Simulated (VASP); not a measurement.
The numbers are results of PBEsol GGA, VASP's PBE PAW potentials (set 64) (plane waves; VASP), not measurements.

Input for VASP

KPOINTS:
```
kpoints
0
Gamma
 5 7 7
```

INCAR:
```
! general
SYSTEM              = GaN
PREC                = Accurate
ENCUT               = 620
LREAL               = .False.
LASPH               = .True.

! electronic loop
EDIFF               = 1E-6   ! SCF stop (eV)
NELM                = 100   ! most electronic steps
ALGO                = Normal   ! blocked Davidson
LMAXMIX             = 4   ! l cut-off of mixed one-centre charges

! smearing
ISMEAR              = 0
SIGMA               = 0.05   ! width (eV)

! functional
GGA                 = PS   ! PBEsol

! ions
IBRION              = 2   ! conjugate gradients
NSW                 = 30
ISIF                = 3   ! ions, shape and volume
EDIFFG              = -0.01   ! ionic stop

! output
LWAVE               = .False.
LCHARG              = .False.

! other
LATTICE_CONSTRAINTS = .FALSE. .FALSE. .TRUE.
```

POSCAR:
```
GaN
1.0
  4.6304872686   0.0000000000   0.0000000000
  0.0000000000   3.2753437870   0.0000000000
  0.0000000000   0.0000000000   3.1036267341
Ga N
2 2
Cartesian
  0.0000000000   0.0000000000   0.0000000000
  2.3152436343   1.6376718935   1.5518133671
  1.1576218171   0.0000000000   1.5518133671
  3.4728654514   1.6376718935   0.0000000000
```

POTCAR, in this order: Ga_d N (PBE.64 set). Program: vasp_std.

The run wrote:

OUTCAR:
```
 ion  position               nearest neighbor table
   1  0.000  0.000  0.000-   3 1.94   3 1.94   4 2.01   4 2.01
   2  0.500  0.500  0.500-   4 1.94   4 1.94   3 2.01   3 2.01
   3  0.250  0.000  0.500-   1 1.94   1 1.94   2 2.01   2 2.01
   4  0.750  0.500  0.000-   2 1.94   2 1.94   1 2.01   1 2.01
  LATTYP: Found a simple orthorhombic cell.
 ALAT       =     3.1036267341
 B/A-ratio  =     1.0553278688
 C/A-ratio  =     1.4919601052
 Subroutine PRICEL returns following result:
  LATTYP: Found a body centered orthorhombic cell.
 ALAT       =     3.1036267341
 B/A-ratio  =     1.0553278688
 C/A-ratio  =     1.4919601052
 Subroutine GETGRP returns: Found  4 space group operations
The static configuration has the point symmetry C_2v.
The dynamic configuration has the point symmetry C_2v.
 Subroutine INISYM returns: Found  4 space group operations
 Subroutine IBZKPT returns following result:
 Found     48 irreducible k-points:

 Following reciprocal coordinates:
            Coordinates               Weight
  0.000000  0.000000  0.000000      1.000000
  0.200000  0.000000  0.000000      2.000000
  0.400000  0.000000  0.000000      2.000000
  0.000000  0.142857  0.000000      2.000000
  0.200000  0.142857  0.000000      4.000000
  0.400000  0.142857  0.000000      4.000000
  0.000000  0.285714  0.000000      2.000000
  0.200000  0.285714  0.000000      4.000000
  0.400000  0.285714  0.000000      4.000000
  0.000000  0.428571  0.000000      2.000000
  0.200000  0.428571  0.000000      4.000000
  0.400000  0.428571  0.000000      4.000000
  0.000000  0.000000  0.142857      2.000000
  0.200000  0.000000  0.142857      4.000000
  0.400000  0.000000  0.142857      4.000000
  0.000000  0.142857  0.142857      4.000000
  0.200000  0.142857  0.142857      8.000000
  0.400000  0.142857  0.142857      8.000000
  0.000000  0.285714  0.142857      4.000000
  0.200000  0.285714  0.142857      8.000000
  0.400000  0.285714  0.142857      8.000000
  0.000000  0.428571  0.142857      4.000000
  0.200000  0.428571  0.142857      8.000000
  0.400000  0.428571  0.142857      8.000000
  0.000000  0.000000  0.285714      2.000000
  0.200000  0.000000  0.285714      4.000000
  0.400000  0.000000  0.285714      4.000000
  0.000000  0.142857  0.285714      4.000000
  0.200000  0.142857  0.285714      8.000000
  0.400000  0.142857  0.285714      8.000000
  0.000000  0.285714  0.285714      4.000000
  0.200000  0.285714  0.285714      8.000000
  0.400000  0.285714  0.285714      8.000000
  0.000000  0.428571  0.285714      4.000000
  0.200000  0.428571  0.285714      8.000000
  0.400000  0.428571  0.285714      8.000000
  0.000000  0.000000  0.428571      2.000000
  0.200000  0.000000  0.428571      4.000000
  0.400000  0.000000  0.428571      4.000000
  0.000000  0.142857  0.428571      4.000000
   k-points           NKPTS =     48   k-points in BZ     NKDIM =     48   number of bands    NBANDS=     22
   number of dos      NEDOS =    301   number of ions     NIONS =      4
   total plane-waves  NPLWV =  31360
   dimension x,y,z NGX =    40 NGY =   28 NGZ =   28
   dimension x,y,z NGXF=    80 NGYF=   56 NGZF=   56
   ions per type =               2   2
   PREC   = accura    normal or accurate (medium, high low for compatibility)
   ISTART =      0    job   : 0-new  1-cont  2-samecut
   ICHARG =      2    charge: 1-file 2-atom 10-const
   ISPIN  =      1    spin polarized calculation?
   LNONCOLLINEAR =      F non collinear calculations
   LSORBIT =      F    spin-orbit coupling
...
```

File OSZICAR:
```
       N       E                     dE             d eps       ncg     rms          rms(c)
DAV:   1     0.278212288564E+03    0.27821E+03   -0.20659E+04  2286   0.328E+03
DAV:   2     0.754032746098E+01   -0.27067E+03   -0.26198E+03  2300   0.547E+02
DAV:   3    -0.281312074785E+02   -0.35672E+02   -0.35192E+02  2448   0.160E+02
DAV:   4    -0.296505799222E+02   -0.15194E+01   -0.15138E+01  2898   0.353E+01
DAV:   5    -0.296784154862E+02   -0.27836E-01   -0.27827E-01  2400   0.427E+00    0.100E+01
DAV:   6    -0.261079929753E+02    0.35704E+01   -0.13168E+01  3844   0.566E+01    0.307E+00
DAV:   7    -0.261807071774E+02   -0.72714E-01   -0.14869E+00  2166   0.109E+01    0.258E+00
DAV:   8    -0.261612143066E+02    0.19493E-01   -0.33216E-01  3750   0.795E+00    0.106E+00
DAV:   9    -0.261335146654E+02    0.27700E-01   -0.12919E-01  3620   0.598E+00    0.320E-01
DAV:  10    -0.261344150018E+02   -0.90034E-03   -0.66435E-03  2288   0.846E-01    0.149E-01
DAV:  11    -0.261343296616E+02    0.85340E-04   -0.85832E-04  3162   0.536E-01    0.255E-02
DAV:  12    -0.261343330943E+02   -0.34327E-05   -0.14811E-04  2568   0.964E-02    0.125E-02
DAV:  13    -0.261343335167E+02   -0.42242E-06   -0.15828E-05  2838   0.903E-02    0.192E-03
DAV:  14    -0.261343335779E+02   -0.61184E-07   -0.15839E-06  1610   0.341E-02
   1 F= -.26134334E+02 E0= -.26134334E+02  d E =-.261343E+02
       N       E                     dE             d eps       ncg     rms          rms(c)
DAV:   1    -0.262439293990E+02   -0.10960E+00   -0.78982E+00  2828   0.356E+01    0.229E+00
DAV:   2    -0.261807302359E+02    0.63199E-01   -0.61421E-01  2884   0.135E+01    0.117E+00
DAV:   3    -0.261448215771E+02    0.35909E-01   -0.78679E-02  3566   0.507E+00    0.261E-01
DAV:   4    -0.261438646792E+02    0.95690E-03   -0.18683E-02  2262   0.133E+00    0.130E-01
DAV:   5    -0.261437307911E+02    0.13389E-03   -0.11155E-03  2762   0.364E-01    0.800E-02
DAV:   6    -0.261436960052E+02    0.34786E-04   -0.75602E-05  3268   0.125E-01    0.115E-02
DAV:   7    -0.261436955511E+02    0.45412E-06   -0.48057E-05  2948   0.867E-02    0.756E-03
DAV:   8    -0.261436946002E+02    0.95087E-06   -0.26006E-06  1884   0.194E-02
   2 F= -.26143695E+02 E0= -.26143695E+02  d E =-.936102E-02
       N       E                     dE             d eps       ncg     rms          rms(c)
DAV:   1    -0.261647317701E+02   -0.21036E-01   -0.11617E+00  2888   0.128E+01    0.893E-01
DAV:   2    -0.261547875825E+02    0.99442E-02   -0.86228E-02  2982   0.509E+00    0.453E-01
DAV:   3    -0.261494350769E+02    0.53525E-02   -0.10499E-02  3400   0.191E+00    0.111E-01
DAV:   4    -0.261492370925E+02    0.19798E-03   -0.26696E-03  2354   0.511E-01    0.326E-02
DAV:   5    -0.261492214970E+02    0.15596E-04   -0.19971E-04  2646   0.162E-01    0.200E-02
DAV:   6    -0.261492185130E+02    0.29840E-05   -0.13284E-05  2828   0.469E-02    0.584E-03
DAV:   7    -0.261492180715E+02    0.44147E-06   -0.63367E-06  2498   0.340E-02
   3 F= -.26149218E+02 E0= -.26149218E+02  d E =-.148845E-01
       N       E                     dE             d eps       ncg     rms          rms(c)
DAV:   1    -0.261492285799E+02   -0.10067E-04   -0.11531E-03  2898   0.406E-01    0.290E-02
DAV:   2    -0.261492174040E+02    0.11176E-04   -0.87955E-05  2942   0.165E-01    0.145E-02
DAV:   3    -0.261492120553E+02    0.53487E-05   -0.11347E-05  3358   0.634E-02    0.361E-03
DAV:   4    -0.261492118486E+02    0.20668E-06   -0.27571E-06  1920   0.169E-02
   4 F= -.26149212E+02 E0= -.26149212E+02  d E =-.148783E-01
       N       E                     dE             d eps       ncg     rms          rms(c)
DAV:   1    -0.261499221239E+02   -0.71007E-03   -0.41348E-02  2950   0.236E+00    0.159E-01
DAV:   2    -0.261495808230E+02    0.34130E-03   -0.21656E-03  2994   0.844E-01    0.789E-02
DAV:   3    -0.261494403922E+02    0.14043E-03   -0.28807E-04  3444   0.335E-01    0.209E-02
DAV:   4    -0.261494325152E+02    0.78770E-05   -0.82542E-05  2370   0.896E-02    0.419E-03
DAV:   5    -0.261494327399E+02   -0.22467E-06   -0.52098E-06  2416   0.273E-02
   5 F= -.26149433E+02 E0= -.26149433E+02  d E =-.220891E-03
       N       E                     dE             d eps       ncg     rms          rms(c)
DAV:   1    -0.261494747252E+02   -0.42210E-04   -0.21530E-03  2958   0.540E-01    0.360E-02
DAV:   2    -0.261494575815E+02    0.17144E-04   -0.11120E-04  3044   0.194E-01    0.181E-02
DAV:   3    -0.261494501292E+02    0.74523E-05   -0.14203E-05  3340   0.768E-02    0.457E-03
DAV:   4    -0.261494498223E+02    0.30695E-06   -0.42886E-06  2170   0.206E-02
   6 F= -.26149450E+02 E0= -.26149450E+02  d E =-.237974E-03
       N       E                     dE             d eps       ncg     rms          rms(c)
DAV:   1    -0.261495503140E+02   -0.10018E-03   -0.86901E-03  2966   0.108E+00    0.731E-02
DAV:   2    -0.261494779909E+02    0.72323E-04   -0.44968E-04  3024   0.385E-01    0.362E-02
DAV:   3    -0.261494484069E+02    0.29584E-04   -0.59765E-05  3436   0.154E-01    0.956E-03
DAV:   4    -0.261494467804E+02    0.16265E-05   -0.17271E-05  2390   0.410E-02    0.190E-03
DAV:   5    -0.261494468198E+02   -0.39418E-07   -0.97382E-07  1176   0.125E-02
   7 F= -.26149447E+02 E0= -.26149447E+02  d E =-.234971E-03
       N       E                     dE             d eps       ncg     rms          rms(c)
DAV:   1    -0.261494988335E+02   -0.52053E-04   -0.36776E-03  2974   0.706E-01    0.475E-02
DAV:   2    -0.261494678711E+02    0.30962E-04   -0.19298E-04  3026   0.252E-01    0.235E-02
DAV:   3    -0.261494552386E+02    0.12633E-04   -0.25256E-05  3420   0.999E-02    0.630E-03
DAV:   4    -0.261494544267E+02    0.81190E-06   -0.74242E-06  2292   0.268E-02
   8 F= -.26149454E+02 E0= -.26149454E+02  d E =-.242578E-03
```

OUTCAR:
```
------------------------ aborting loop because EDIFF is reached ----------------------------------------
  FORCE on cell =-STRESS in cart. coord.  units (eV):
  Direction    XX          YY          ZZ          XY          YZ          ZX
  --------------------------------------------------------------------------------------
  Total       -2.8938439     -3.9293249      0.0149553      0.0000000      0.0000000      0.0000000
  in kB      -97.6339276   -132.5694943      0.5045688      0.0000000      0.0000000      0.0000000
  external PRESSURE =     -76.5662843 kB  Pullay stress =       0.0000000 kB
  volume of cell :       47.49
      direct lattice vectors                 reciprocal lattice vectors
     4.630487269  0.000000000  0.000000000     0.215959993  0.000000000  0.000000000
     0.000000000  3.275343787  0.000000000     0.000000000  0.305311462  0.000000000
     0.000000000  0.000000000  3.131131680     0.000000000  0.000000000  0.319373346
  FREE ENERGIE OF THE ION-ELECTRON SYSTEM (eV)
  ---------------------------------------------------
  free  energy   TOTEN  =       -26.1494544267 eV

  energy  without entropy=      -26.1494544267  energy(sigma->0) =      -26.14945443

 reached required accuracy - stopping structural energy minimisation
```
(Selected blocks of OUTCAR.)

**CONTCAR**
```
GaN
   1.00000000000000
     4.6304872685999996    0.0000000000000000    0.0000000000000000
     0.0000000000000000    3.2753437870000002    0.0000000000000000
     0.0000000000000000    0.0000000000000000    3.1311316798296827
  Ga              N
     2     2
Direct
     0.9973522333957111    0.0000000000000000    0.0000000000000000
     0.4973522333957111    0.5000000000000000    0.5000000000000000
     0.2526477666042889    0.0000000000000000    0.5000000000000000
     0.7526477666042889    0.5000000000000000    0.0000000000000000
```

The compound is GaN in the zinc blende structure, a metastable form; wurtzite is the usual one. This cell is a film held at an in-plane strain of +3 % and +3 %. Symmetry was kept, so distortions that lower it aren't found.
